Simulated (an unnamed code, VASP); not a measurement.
# Cross-check of PtSe2 between VASP and the unnamed code, part 2 of 2

Aim: how closely do two programs agree when they are given the same cell, functional and k mesh? Of the first pair: The structure shown is the start of the unnamed-code relaxation below; VASP solves that cell, so the two are compared at the walk's first step.

VASP 6.6.1 and the unnamed code.

So far: Starting point; the unnamed code: relaxation, PBE with D3(BJ); VASP: single point, PBE with D3(BJ), start cell, pair 1.

**3. VASP: single point, PBE with D3(BJ), start cell, pair 1 (continued)**

Level of this step: PBE with D3(BJ); plane waves and PAW (Se, Pt) (VASP).

Numbers of over 12 decimals in the logs are rounded to 6 here.

Parts of OUTCAR (step 3):

```text
ion  position               nearest neighbor table
   1  0.333  0.667  0.000-   3 2.54   3 2.54   3 2.54
   2  0.667  0.333  0.512-   3 2.54   3 2.54   3 2.54
   3  0.000  0.000  0.256-   1 2.54   2 2.54   2 2.54   1 2.54   2 2.54   1 2.54

  LATTYP: Found a hexagonal cell.
 ALAT       =     3.7800000000
 C/A-ratio  =     1.3439153439

 Subroutine GETGRP returns: Found 12 space group operations
 (whereof  6 operations were pure point group operations)

The static configuration has the point symmetry C_3v.
 The point group associated with its full space group is D_3d.

 Found     50 irreducible k-points:

   k-points           NKPTS =     50   k-points in BZ     NKDIM =     50   number of bands    NBANDS=     17

   dimension x,y,z NGX =    28 NGY =   28 NGZ =   36
   dimension x,y,z NGXF=    56 NGYF=   56 NGZF=   72

   ENCUT  =  400.0 eV  29.40 Ry    5.42 a.u.   6.16  6.16  8.28*2*pi/ulx,y,z

   NELECT =      22.0000    total number of electrons

 k-points in reciprocal lattice and weights: Automatic mesh
   0.00000000  0.00000000  0.00000000       0.003
   0.12500000 -0.00000000  0.00000000       0.016
   0.25000000 -0.00000000  0.00000000       0.016
   0.37500000  0.00000000  0.00000000       0.016
   0.50000000 -0.00000000  0.00000000       0.008
   0.12500000  0.12500000  0.00000000       0.016
   0.25000000  0.12500000  0.00000000       0.031
   0.37500000  0.12500000  0.00000000       0.031
   0.25000000  0.25000000  0.00000000       0.016
[...]
0.25000000  0.25000000  0.50000000       0.016
   0.37500000  0.25000000  0.50000000       0.016

 average (electrostatic) potential at core
       1 -53.1626       2 -53.1626       3 -68.9532

 E-fermi :   6.1142

 k-point     1 :       0.0000    0.0000    0.0000
  band No.  band energies     occupation
    ...
      6       2.3201      2.00000
      7       2.3201      2.00000
      8       3.5706      2.00000
      9       5.0538      2.00000
     10       5.0538      2.00000
     11       6.5341      0.00000
     12       7.3174      0.00000
     13       7.3174      0.00000
     14       9.6965      0.00000
     15       9.9427      0.00000
    ...

 k-point     2 :       0.1250   -0.0000    0.0000
  band No.  band energies     occupation
    ...
      7       2.2110      2.00000
      8       3.2433      2.00000
      9       4.5283      2.00000
     10       4.8716      2.00000
     11       5.8775      2.00000
     12       7.3852      0.00000
     13       7.4089      0.00000
     14      10.6340      0.00000
     15      10.8518      0.00000
     16      12.8715      0.00000
    ...

 k-point     3 :       0.2500   -0.0000    0.0000
  band No.  band energies     occupation
    ...
      7       2.0558      2.00000
      8       2.7568      2.00000
      9       4.0129      2.00000
     10       4.3001      2.00000
     11       4.7453      2.00000
     12       7.3710      0.00000
     13       7.7369      0.00000
     14      10.8958      0.00000
     15      12.1609      0.00000
     16      13.6377      0.00000
    ...

 Edisp (eV)   -1.38482

  Total      -1.07058    -1.07058    -1.25590     0.00000    -0.00000     0.00000
  in kB     -27.28684   -27.28684   -32.01011     0.00000    -0.00000     0.00000
  external pressure =      -28.86 kB  Pullay stress =        0.00 kB

  energy-cutoff  :      400.00
  volume of cell :       62.86
      direct lattice vectors                 reciprocal lattice vectors
     3.780000000  0.000000000  0.000000000     0.264550265  0.152738168  0.000000000
    -1.890000000  3.273576000  0.000000000     0.000000000  0.305476335  0.000000000
     0.000000000  0.000000000  5.080000000     0.000000000  0.000000000  0.196850394

 POSITION                                       TOTAL-FORCE (eV/Angst)
 -----------------------------------------------------------------------------------
     -0.00000      2.18238      0.00000         0.000000      0.000000      0.092140
      1.89000      1.09119      2.60000        -0.000000     -0.000000     -0.092140
      0.00000      0.00000      1.30000        -0.000000      0.000000      0.000000
 -----------------------------------------------------------------------------------
    total drift:                               -0.000000      0.000000      0.000010

  FREE ENERGIE OF THE ION-ELECTRON SYSTEM (eV)
  ---------------------------------------------------
  free  energy   TOTEN  =       -15.6378870554 eV

  energy  without entropy=      -15.6378303426  energy(sigma->0) =      -15.63785870

 total charge
# of ion       s       p       d       tot
------------------------------------------
    1        1.487   2.211   0.062   3.760
    2        1.487   2.211   0.062   3.760
    3        0.663   0.653   8.003   9.320
--------------------------------------------------
tot          3.638   5.076   8.126  16.840

[... 3 further parts left out ...]
```

The run ends at a pressure of -2.89 GPa, with forces up to 0.092 eV/Å.

**4. Differences**

Known differences besides the potentials themselves: fixed occupations in the unnamed code, narrow Gaussian smearing in VASP; the data sets hold 50 valence electrons in the unnamed code (on its default PAW (the set named soft_2) files) and 22 in VASP; the cutoff is 420 eV in the unnamed code and 400 eV in VASP. Total energies have different zeros and are not compared.

Forces (eV/Å; atoms numbered as in POSCAR):

```
atom       unnamed x, y, z          VASP x, y, z
 Se1   0.000, 0.000, 0.145   0.000, 0.000, 0.092
 Se2  0.000, 0.000, -0.145  0.000, 0.000, -0.092
 Pt3   0.000, 0.000, 0.000   0.000, 0.000, 0.000
```

The forces differ by 25 meV/Å r.m.s., which is 57.0 % of the r.m.s. force of 0.043 eV/Å (both taken over all components).

**5. The unnamed code: relaxation, PBE with D3(BJ)**

This run makes the geometry at which the two programs are then compared. The cell compared in this pair holds 59.80 Å³, against 62.86 Å³ for the pair before.

The structure compared here is the end of the unnamed-code relaxation.

This is the run of step 2 again, met here at its other cell.

**6. VASP: single point, PBE with D3(BJ), cell relaxed in part, pair 2**

The same cell, functional and mesh now go to VASP, with its own data sets.

The input, INCAR:

```
SYSTEM = PtSe2
PREC = Accurate
ENCUT = 500
EDIFF = 1E-06
NELM = 120
ISMEAR = 0
SIGMA = 0.01
LREAL = .FALSE.
ALGO = Normal
GGA = PE
IVDW = 12
NBANDS = 17
LASPH = .TRUE.
LORBIT = 11
LWAVE = .FALSE.
LCHARG = .FALSE.
ISIF = 2
GGA_COMPAT = .FALSE.
```

The input, POSCAR:

```
PtSe2
1.0
    3.7800000000      0.0000000000      0.0000000000
   -1.8900000000      3.2735760263      0.0000000000
    0.0000000000      0.0000000000      4.8330210358
Se Pt
2 1
Direct
    0.3333333333      0.6666666667      0.9921238767
    0.6666666667      0.3333333333      0.5196871469
    0.0000000000      0.0000000000      0.2559055118
```

The input, KPOINTS:

```
Automatic mesh
0
Gamma
8 8 6
0 0 0
```

PAW data sets: Se and Pt (PBE family, release 64).

The run is started by

```console
$ mpirun -np 1 vasp_std
```

Output:

```text
[... set-up lines as in an earlier step ...]
 entering main loop
       N       E                     dE             d eps       ncg     rms          rms(c)
DAV:   1     0.105720482341E+03    0.10572E+03   -0.10126E+04  1700   0.113E+03
DAV:   2    -0.103355024068E+02   -0.11606E+03   -0.11335E+03  2079   0.212E+02
DAV:   3    -0.149111933540E+02   -0.45757E+01   -0.45065E+01  2039   0.428E+01
DAV:   4    -0.149426831118E+02   -0.31490E-01   -0.31479E-01  2155   0.388E+00
[...]
DAV:  11    -0.142112372778E+02    0.23332E-05   -0.11876E-04  2088   0.102E-01    0.228E-02
DAV:  12    -0.142112356889E+02    0.15888E-05   -0.15488E-05  1904   0.314E-02    0.876E-03
DAV:  13    -0.142112358679E+02   -0.17897E-06   -0.17972E-06  1932   0.835E-03
   1 F= -.15671053E+02 E0= -.15670998E+02  d E =-.110105E-03
```

Hardware: 1 MPI rank of Intel Xeon Platinum 8488C (Sapphire Rapids), shared host.

OUTCAR, selected parts (step 6):

```text
 Edisp (eV)   -1.45982

  Total      -0.19775    -0.19775    -0.11774     0.00000    -0.00000     0.00000
  in kB      -5.29777    -5.29777    -3.15437     0.00000    -0.00000     0.00000
  external pressure =       -4.58 kB  Pullay stress =        0.00 kB

 POSITION                                       TOTAL-FORCE (eV/Angst)
 -----------------------------------------------------------------------------------
     -0.00000      2.18238      4.79496         0.000000      0.000000     -0.051232
      1.89000      1.09119      2.51166        -0.000000      0.000000      0.051232
      0.00000      0.00000      1.23680         0.000000      0.000000     -0.000000
 -----------------------------------------------------------------------------------
    total drift:                               -0.000000     -0.000000      0.000009

  FREE ENERGIE OF THE ION-ELECTRON SYSTEM (eV)
  ---------------------------------------------------
  free  energy   TOTEN  =       -15.6710532208 eV

  energy  without entropy=      -15.6709431161  energy(sigma->0) =      -15.67099817

[... 1 part as in an earlier step ...]

[... 2 further parts left out ...]
[key lines of the parts left out:]
E-fermi :   6.6352
```

The run ends at a pressure of -0.46 GPa, with forces up to 0.051 eV/Å.

**7. Comparison**

What differs besides the data sets and the points named for the pairs above, as far as they apply: the data sets hold 50 valence electrons in the unnamed code (on its default PAW (the set named soft_2) files) and 22 in VASP; the cutoff is 420 eV in the unnamed code and 500 eV in VASP; the unnamed code's pressure holds a Pulay correction, VASP's none. Total energies have different zeros and are not compared.

The two programs side by side:

```
      quantity  unnamed  VASP  difference
pressure (GPa)   -0.35  -0.46       +0.11
```

Forces (eV/Å; atoms numbered as in POSCAR):

```
atom       unnamed x, y, z          VASP x, y, z
 Se1  0.000, 0.000, -0.004  0.000, 0.000, -0.051
 Se2   0.000, 0.000, 0.004   0.000, 0.000, 0.051
 Pt3   0.000, 0.000, 0.000   0.000, 0.000, 0.000
```

The forces differ by 22 meV/Å r.m.s., where the r.m.s. force is 0.002 eV/Å in the unnamed code and 0.024 eV/Å in VASP: the atoms lie near their places of rest in the unnamed code, so a percentage would say little (all taken over all components).

**8. What came out**

| Item | Value |
| --- | --- |
| r.m.s. force difference (single point, PBE with D3(BJ), start cell, pair 1) | 25 meV/Å |
| r.m.s. force difference (single point, PBE with D3(BJ), cell relaxed in part, pair 2) | 22 meV/Å |

In words: The r.m.s. force difference is 25 meV/Å (single point, PBE with D3(BJ), start cell, pair 1), beyond the 12 meV/Å picked in this series as the mark of a large difference. The data sets hold unlike numbers of valence electrons (50 in the unnamed code and 22 in VASP), so part of the differences may come from the potentials. What causes the difference of the single point, PBE with D3(BJ), start cell, pair 1 pair stays open here. What causes the difference of the single point, PBE with D3(BJ), cell relaxed in part, pair 2 pair stays open here. Such differences can come from data sets, numerical settings and the points named under the comparisons, not from the functional's error against experiment.

[Lines on the potential files, build, host, timing and source positions are cut from VASP's logs without a mark.]

[Logs are printed without paths, hosts, clocks, repeated set-up lines and the standing remarks that a program may print on its own settings, such as how far it seeks lower states.]

[Hosts, paths, dates, database ids (printed as entryN), source tags and the programs' standing remarks are cut or masked in the printed files.]

[VASP runs that did not converge can be left out without a line of their own.]
